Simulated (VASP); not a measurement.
These are PBE GGA, VASP's PBE PAW potentials (set 64) (plane waves; VASP 6.6.1) values and carry that method's errors.

The input files of a VASP run:

**INCAR**
```
SYSTEM = K(211) slab
PREC = Normal
ENCUT = 400
EDIFF = 1E-5
NELM = 100
ALGO = Normal
LREAL = .FALSE.
LASPH = .TRUE.
ISMEAR = 1
SIGMA = 0.1
GGA = PE
LWAVE = .TRUE.
LCHARG = .FALSE.
NELMIN = 4
LDIPOL = .TRUE.
IDIPOL = 3
DIPOL = 0.5 0.5 0.5
IBRION = 2
ISIF = 2
NSW = 50
EDIFFG = -0.03
```

**POSCAR**
```
K(211) slab
1
    4.5726140000     0.0000000000    -0.0000000000
    0.0000000000     7.4670480000    -0.0000000000
    0.0000000000    -0.0000000000    30.0888570000
K
7
Direct
  0.5000000000   0.5000000000   0.2850810000
  0.8333330000   0.0000000000   0.3567210000
  0.1666670000   0.5000000000   0.4283600000
  0.5000000000   0.0000000000   0.5000000000
  0.8333330000   0.5000000000   0.5716400000
  0.1666670000   0.0000000000   0.6432790000
  0.5000000000   0.5000000000   0.7149190000
```

**KPOINTS**
```
kpoints
0
Gamma
 6 4 1
0 0 0
```

POTCAR, in this order: K_sv (PBE.64 set). Program: vasp_std.

### Question
What does the run give for the energy per atom (σ→0), band gap (on the k-mesh)?

### Answer

| Quantity | Value |
|---|---|
| energy per atom (σ→0) | -0.965 eV/atom |
| band gap (on the k-mesh) | none (metal, semimetal or under 0.01 eV) |

**OSZICAR**
```
...
       N       E                     dE             d eps       ncg     rms          rms(c)
DAV:   1    -0.675430959539E+01    0.50990E-02   -0.34732E+00   888   0.755E+00    0.274E-01
DAV:   2    -0.676114247835E+01   -0.68329E-02   -0.74501E-02  1021   0.138E+00    0.123E-01
DAV:   3    -0.676149233035E+01   -0.34985E-03   -0.50203E-03  1361   0.203E-01    0.888E-02
DAV:   4    -0.676147197614E+01    0.20354E-04   -0.38627E-05   940   0.357E-02    0.638E-02
DAV:   5    -0.676144705534E+01    0.24921E-04   -0.96836E-05   939   0.585E-02    0.211E-02
DAV:   6    -0.676144984278E+01   -0.27874E-05   -0.18597E-05   734   0.162E-02
   5 F= -.67614498E+01 E0= -.67577792E+01  d E =-.389448E-02
```

The cell is a thin slab with vacuum, built from K (bcc): (211) face.
